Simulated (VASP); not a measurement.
**VASP 6.6.1 run: MgTe**

INCAR

```
ENCUT = 520
NBANDS = 11
GGA = PE
PREC = Accurate
LASPH = .TRUE.
NELM = 80
LREAL = .FALSE.
SIGMA = 0.6
LCHARG = .FALSE.
ISMEAR = 1
EDIFF = 1E-7
IBRION = -1
LWAVE = .FALSE.
NSW = 0
ISIF = 2
```

KPOINTS

```
KPOINTS created by Atomic Simulation Environment
0
Gamma
8 8 8
0 0 0
```

POSCAR

```
Mg Te
 1.0000000000000000
    -0.0000000000000000    2.9754042771491207    2.9754042771491207
     2.9754042771491207   -0.0000000000000000    2.9754042771491207
     2.9754042771491207    2.9754042771491207    0.0000000000000000
 Mg  Te
   1   1
Cartesian
 -0.0000000000000000 -0.0000000000000000  0.0000000000000000
  2.9754042771491203  2.9754042771491203  2.9754042771491203
```

The recommended PBE PAW datasets give the neutral cell 8 valence electrons.

Command

```
mpirun -np 1 vasp_std
```

OSZICAR

```
N       E                     dE             d eps       ncg     rms          rms(c)
DAV:   1     0.205189051259E+02    0.20519E+02   -0.31762E+03   654   0.571E+02
DAV:   2    -0.530780682573E+01   -0.25827E+02   -0.24616E+02   798   0.817E+01
DAV:   3    -0.645906951715E+01   -0.11513E+01   -0.11469E+01   807   0.190E+01
DAV:   4    -0.647028424023E+01   -0.11215E-01   -0.11214E-01   746   0.221E+00
DAV:   5    -0.647048177202E+01   -0.19753E-03   -0.19753E-03   755   0.277E-01    0.324E+00
DAV:   6    -0.630183825295E+01    0.16864E+00   -0.24262E-01   689   0.174E+00    0.214E+00
DAV:   7    -0.626324094399E+01    0.38597E-01   -0.18458E-01   707   0.160E+00    0.862E-01
DAV:   8    -0.626254290934E+01    0.69803E-03   -0.91122E-03   692   0.464E-01    0.182E-01
DAV:   9    -0.626255419065E+01   -0.11281E-04   -0.35098E-04   719   0.105E-01    0.717E-02
DAV:  10    -0.626255494954E+01   -0.75890E-06   -0.35939E-05   713   0.286E-02    0.127E-02
DAV:  11    -0.626255611552E+01   -0.11660E-05   -0.42999E-06   756   0.114E-02    0.140E-02
DAV:  12    -0.626255550506E+01    0.61047E-06   -0.12582E-07   719   0.214E-03    0.486E-03
DAV:  13    -0.626255537038E+01    0.13468E-06   -0.28053E-07   662   0.189E-03    0.716E-04
DAV:  14    -0.626255539546E+01   -0.25081E-07   -0.89929E-09   337   0.556E-04
   1 F= -.62625554E+01 E0= -.62726877E+01  d E =0.303969E-01
```

From OUTCAR

```
k-points           NKPTS =     29   k-points in BZ     NKDIM =     29   number of bands    NBANDS=     11

   NELECT =       8.0000    total number of electrons

   dimension x,y,z NGX =    32 NGY =   32 NGZ =   32
   dimension x,y,z NGXF=    64 NGYF=   64 NGZF=   64

  energy-cutoff  :      520.00
  volume of cell :       52.68
      direct lattice vectors                 reciprocal lattice vectors
     0.000000000  2.975404277  2.975404277    -0.168044391  0.168044391  0.168044391
     2.975404277  0.000000000  2.975404277     0.168044391 -0.168044391  0.168044391
     2.975404277  2.975404277  0.000000000     0.168044391  0.168044391 -0.168044391

 k-points in reciprocal lattice and weights: KPOINTS created by Atomic Simulation Env
   0.00000000  0.00000000  0.00000000       0.002
   0.12500000  0.00000000  0.00000000       0.016
   0.25000000  0.00000000  0.00000000       0.016
   0.37500000  0.00000000  0.00000000       0.016
   0.50000000  0.00000000  0.00000000       0.008
   0.12500000  0.12500000  0.00000000       0.012
   0.25000000  0.12500000  0.00000000       0.047
   0.37500000  0.12500000  0.00000000       0.047
   ...

 E-fermi :   4.7316

 k-point     1 :       0.0000    0.0000    0.0000
  band No.  band energies     occupation
      1      -6.8695      2.00000
      2       4.5369      1.51850
      3       4.5369      1.51850
      4       4.5369      1.51850
      5       6.7063     -0.00003
      6      10.5403     -0.00000
      7      10.5403     -0.00000
      8      10.5403     -0.00000
      9      12.7526     -0.00000
     10      12.7526     -0.00000
     11      12.8695     -0.00000

 k-point     2 :       0.1250    0.0000    0.0000
  band No.  band energies     occupation
      1      -6.7409      2.00000
      2       3.3235      2.00447
      3       4.4469      1.71155
      4       4.4469      1.71155
      5       7.5951     -0.00000
      6      10.3696     -0.00000
      7      10.6958     -0.00000
      8      10.6958     -0.00000
      9      11.4920     -0.00000
     10      11.4920     -0.00000
     11      12.4737     -0.00000

 k-point     3 :       0.2500    0.0000    0.0000
  band No.  band energies     occupation
      1      -6.3907      2.00000
      2       1.5891      2.00000
      3       4.2550      1.97709
      4       4.2550      1.97709
      5       7.9710     -0.00000
      6       9.9028     -0.00000
      7       9.9028     -0.00000
      8      11.0050     -0.00000
      9      12.0135     -0.00000
     10      12.2362     -0.00000
     11      12.2362     -0.00000

 k-point     4 :       0.3750    0.0000    0.0000
  band No.  band energies     occupation
      1      -5.9575      2.00000
      2       0.2377      2.00000
      3       4.0909      2.06161
      4       4.0909      2.06161
      5       7.8016     -0.00000
      6       9.2144     -0.00000
      7       9.2144     -0.00000
      8      10.8035     -0.00000
      9      13.4815     -0.00000
     10      13.8726     -0.00000
     11      13.8726     -0.00000

 k-point     5 :       0.5000    0.0000    0.0000
  band No.  band energies     occupation
      1      -5.7393      2.00000
      2      -0.2970      2.00000
      3       4.0293      2.06994
      4       4.0293      2.06994
      5       7.7169     -0.00000
      6       8.9769     -0.00000
      7       8.9769     -0.00000
      8      10.6007     -0.00000
      9      14.8198     -0.00000
     10      15.6617     -0.00000
     11      15.6617     -0.00000

 ...

  Total        0.1427650      0.1427650      0.1427650      0.0000000     -0.0000000      0.0000000
  in kB        4.3417470      4.3417470      4.3417470      0.0000000     -0.0000000      0.0000000
  external PRESSURE =       4.3417470 kB  Pullay stress =       0.0000000 kB

 POSITION                                       TOTAL-FORCE (eV/Angst)
 -----------------------------------------------------------------------------------
      0.00000      0.00000      0.00000         0.000000     -0.000000      0.000000
      2.97540      2.97540      2.97540         0.000000      0.000000      0.000000
 -----------------------------------------------------------------------------------
    total drift:                               -0.000000     -0.000000      0.000000

  FREE ENERGIE OF THE ION-ELECTRON SYSTEM (eV)
  ---------------------------------------------------
  free  energy   TOTEN  =        -6.2625553955 eV

  energy  without entropy=       -6.2929523210  energy(sigma->0) =       -6.27268770
```

It converged. Results: gap between bands v and c on the k mesh 0.43 eV; least direct gap on the k mesh 2.17 eV; pressure 0.4 GPa. Band v is the last that the valence electrons fill when counted band by band, and c is the next.

One setting is odd (smearing far too wide), but here it hardly changes the result.

On sound settings PBE gives a gap of 0.43 eV on its mesh and a pressure of 0.5 GPa for the intended cell. This run's energy (σ→0) differs from it by 0 meV an atom.

The run took about 15 s on one core of a shared host (Intel Xeon Platinum 8488C) and held 0.17 GiB at most.
